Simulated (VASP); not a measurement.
Method: r2SCAN meta-GGA, VASP's PBE PAW potentials (set 64) (plane waves; VASP).

The input files of a VASP run:

File KPOINTS_OPT:
```
k-points along high-symmetry lines
10
Line-mode
Reciprocal
  0.000000   0.000000   0.000000 ! GAMMA
 -0.500000  -0.500000   0.000000 ! X

 -0.500000  -0.500000   0.000000 ! X
 -0.375000  -0.375000   0.250000 ! U

 -0.375000  -0.000000   0.375000 ! K
  0.000000   0.000000   0.000000 ! GAMMA

  0.000000   0.000000   0.000000 ! GAMMA
  0.000000   0.000000   0.500000 ! L

  0.000000   0.000000   0.500000 ! L
 -0.500000  -0.250000   0.250000 ! W

 -0.500000  -0.250000   0.250000 ! W
 -0.500000  -0.500000   0.000000 ! X
```

POSCAR:
```
NbSb
1
    0.0000000000     3.1334571747     3.1334571747
    3.1334571747     0.0000000000     3.1334571747
    3.1334571747     3.1334571747     0.0000000000
Nb Sb
1 1
Direct
  0.0000000000   0.0000000000   0.0000000000
  0.2500000000   0.2500000000   0.2500000000
```

### INCAR
```
! general
SYSTEM  = NbSb
PREC    = Accurate
ENCUT   = 400   ! plane-wave cut-off (eV)
LREAL   = F
LASPH   = T   ! aspherical one-centre terms

! electronic loop
EDIFF   = 1E-7   ! SCF stop (eV)
NELM    = 100   ! most electronic steps
ALGO    = Normal
LMAXMIX = 4   ! l cut-off of mixed one-centre charges
LMIXTAU = T

! smearing
ISMEAR  = -5

! functional
METAGGA = R2SCAN

! ions
ISIF    = 2   ! forces and stress, cell fixed

! output
LWAVE   = F
LCHARG  = F
LORBIT  = 11   ! lm-projected
NEDOS   = 601   ! DOS grid
```

File KPOINTS:
```
Automatic mesh
0
Gamma
11 11 11
0 0 0
```

POTCAR, in this order: Nb_sv Sb (PBE.64 set). Program: vasp_std.

Output

File OUTCAR:
```
 ion  position               nearest neighbor table
   1  0.000  0.000  0.000-   2 2.71   2 2.71   2 2.71   2 2.71
   2  0.250  0.250  0.250-   1 2.71   1 2.71   1 2.71   1 2.71
  LATTYP: Found a face centered cubic cell.
 ALAT       =     6.2669143494
 Subroutine PRICEL returns:
 Original cell was already a primitive cell.
 Subroutine GETGRP returns: Found 24 space group operations
The static configuration has the point symmetry T_d .
The dynamic configuration has the point symmetry T_d .
 Subroutine INISYM returns: Found 24 space group operations
 Subroutine IBZKPT returns following result:
 Found     56 irreducible k-points:

 Following reciprocal coordinates:
            Coordinates               Weight
  0.000000  0.000000  0.000000      1.000000
  0.090909  0.000000  0.000000      8.000000
  0.181818  0.000000  0.000000      8.000000
  0.272727  0.000000  0.000000      8.000000
  0.363636  0.000000  0.000000      8.000000
  0.454545  0.000000  0.000000      8.000000
  0.090909  0.090909  0.000000      6.000000
  0.181818  0.090909  0.000000     24.000000
  0.272727  0.090909  0.000000     24.000000
...
```

**OSZICAR**
```
       N       E                     dE             d eps       ncg     rms          rms(c)
DAV:   1     0.841599506300E+02    0.84160E+02   -0.77641E+03  1488   0.105E+03
DAV:   2    -0.477043058493E+02   -0.13186E+03   -0.12883E+03  1876   0.338E+02
DAV:   3    -0.557386735958E+02   -0.80344E+01   -0.78892E+01  2504   0.715E+01
DAV:   4    -0.560919415980E+02   -0.35327E+00   -0.35156E+00  1990   0.145E+01
DAV:   5    -0.561197248028E+02   -0.27783E-01   -0.27763E-01  2566   0.317E+00    0.798E+00
DAV:   6    -0.490357446694E+02    0.70840E+01   -0.53575E+00  2361   0.273E+01    0.270E+00
DAV:   7    -0.488673425578E+02    0.16840E+00   -0.10898E+00  1646   0.853E+00    0.191E+00
DAV:   8    -0.487675834980E+02    0.99759E-01   -0.46797E-01  1589   0.523E+00    0.987E-01
DAV:   9    -0.485222276620E+02    0.24536E+00   -0.14679E-01  1797   0.354E+00    0.491E-01
DAV:  10    -0.488440706623E+02   -0.32184E+00   -0.19347E-01  1601   0.434E+00    0.264E-01
DAV:  11    -0.488433322994E+02    0.73836E-03   -0.29613E-02  1986   0.128E+00    0.195E-01
DAV:  12    -0.488413945938E+02    0.19377E-02   -0.22554E-03  2153   0.446E-01    0.122E-01
DAV:  13    -0.488503797316E+02   -0.89851E-02   -0.18764E-02  1471   0.105E+00    0.529E-02
DAV:  14    -0.488508926984E+02   -0.51297E-03   -0.49066E-03  1476   0.677E-01    0.202E-02
DAV:  15    -0.488513582931E+02   -0.46559E-03   -0.16037E-03  1481   0.413E-01    0.362E-02
DAV:  16    -0.488524037451E+02   -0.10455E-02   -0.72635E-04  1856   0.230E-01    0.110E-02
DAV:  17    -0.488524189599E+02   -0.15215E-04   -0.59064E-05  1783   0.691E-02    0.103E-02
DAV:  18    -0.488524767405E+02   -0.57781E-04   -0.45207E-05  1691   0.659E-02    0.730E-03
DAV:  19    -0.488524906813E+02   -0.13941E-04   -0.10483E-05  1681   0.313E-02    0.325E-03
DAV:  20    -0.488524902708E+02    0.41058E-06   -0.15729E-06  2862   0.885E-03    0.442E-03
DAV:  21    -0.488524902875E+02   -0.16753E-07   -0.86649E-07  1844   0.726E-03
   1 F= -.48852490E+02 E0= -.48852490E+02  d E =0.000000E+00
       N       E                     dE             ncg
       N       E                     dE             ncg
```

**OUTCAR**
```
------------------------ aborting loop because EDIFF is reached ----------------------------------------
  FORCE on cell =-STRESS in cart. coord.  units (eV):
  Direction    XX          YY          ZZ          XY          YZ          ZX
  --------------------------------------------------------------------------------------
  Total       -0.0374693     -0.0374693     -0.0374693      0.0000000      0.0000000     -0.0000000
  in kB       -0.9756307     -0.9756307     -0.9756307      0.0000000      0.0000000     -0.0000000
  external PRESSURE =      -0.9756307 kB  Pullay stress =       0.0000000 kB
  volume of cell :       61.53
      direct lattice vectors                 reciprocal lattice vectors
     0.000000000  3.133457175  3.133457175    -0.159568161  0.159568161  0.159568161
     3.133457175  0.000000000  3.133457175     0.159568161 -0.159568161  0.159568161
     3.133457175  3.133457175  0.000000000     0.159568161  0.159568161 -0.159568161
 POSITION                                       TOTAL-FORCE (eV/Angst)
 -----------------------------------------------------------------------------------
      0.00000      0.00000      0.00000         0.000000      0.000000      0.000000
      1.56673      1.56673      1.56673        -0.000000     -0.000000     -0.000000
 -----------------------------------------------------------------------------------
    total drift:                                0.000000      0.000000      0.000000
  FREE ENERGIE OF THE ION-ELECTRON SYSTEM (eV)
  ---------------------------------------------------
  free  energy   TOTEN  =       -48.8524902875 eV

  energy  without entropy=      -48.8524902875  energy(sigma->0) =      -48.85249029

 total charge

# of ion       s       p       d       tot
------------------------------------------
    1        2.156   5.956   2.494  10.606
    2        1.101   1.461   0.052   2.614
--------------------------------------------------
tot          3.257   7.417   2.546  13.220
```
(Selected blocks of OUTCAR.)

OUTCAR:
```
 val. band max:        6.0522947569   @ k =   0.0909   0.0000   0.0000

 cond. band min:       6.0073164391   @ k =   0.1818   0.0000   0.0000


 Fermi energy:         6.0388213432

 k-point     1 :       0.0000    0.0000    0.0000
  band No.  band energies     occupation
      1     -51.3258      2.00000
      2     -26.7022      2.00000
      3     -26.7022      2.00000
      4     -26.7022      2.00000
      5      -4.6081      2.00000
      6       3.0256      2.00000
      7       3.0256      2.00000
      8       3.0256      2.00000
      9       6.0792     -0.05302
     10       6.0792      0.00000
     11       9.3436      0.00000
     12      11.3440      0.00000
     13      11.3440      0.00000

 k-point     2 :       0.0909    0.0000    0.0000
  band No.  band energies     occupation
      1     -51.3257      2.00000
      2     -26.7049      2.00000
      3     -26.7025      2.00000
      4     -26.7025      2.00000
      5      -4.5431      2.00000
      6       2.9177      2.00000
      7       3.0602      2.00000
      8       3.0602      2.00000
      9       6.0523      1.48499
     10       6.0523      0.04806
     11       9.4908      0.00000
     12      10.8086      0.00000
     13      11.1921      0.00000

 k-point     3 :       0.1818    0.0000    0.0000
  band No.  band energies     occupation
      1     -51.3253      2.00000
      2     -26.7122      2.00000
      3     -26.7037      2.00000
      4     -26.7037      2.00000
      5      -4.3624      2.00000
      6       2.6606      2.00000
      7       3.1489      2.00000
      8       3.1489      2.00000
      9       6.0073      1.99469
     10       6.0073      0.54711
     11       9.1415      0.00000
     12      10.4601      0.00000
     13      10.7588      0.00000

 k-point     4 :       0.2727    0.0000    0.0000
  band No.  band energies     occupation
      1     -51.3248      2.00000
      2     -26.7219      2.00000
      3     -26.7053      2.00000
...
```

For a metal the tetrahedron method with Blöchl corrections gives inexact stress and forces. Unless said otherwise, spin-orbit coupling is left out, though it shifts the bands of the heavy elements here.

The structure was generated: NbSb was put into the zinc blende type (F-43m), which need not be its known phase. It was relaxed first, which changed the volume by -28 % from the generated starting cell. The run is not spin-polarised: a magnetic state, which the partly filled, narrow d bands at the Fermi level could favour, was not tried here.
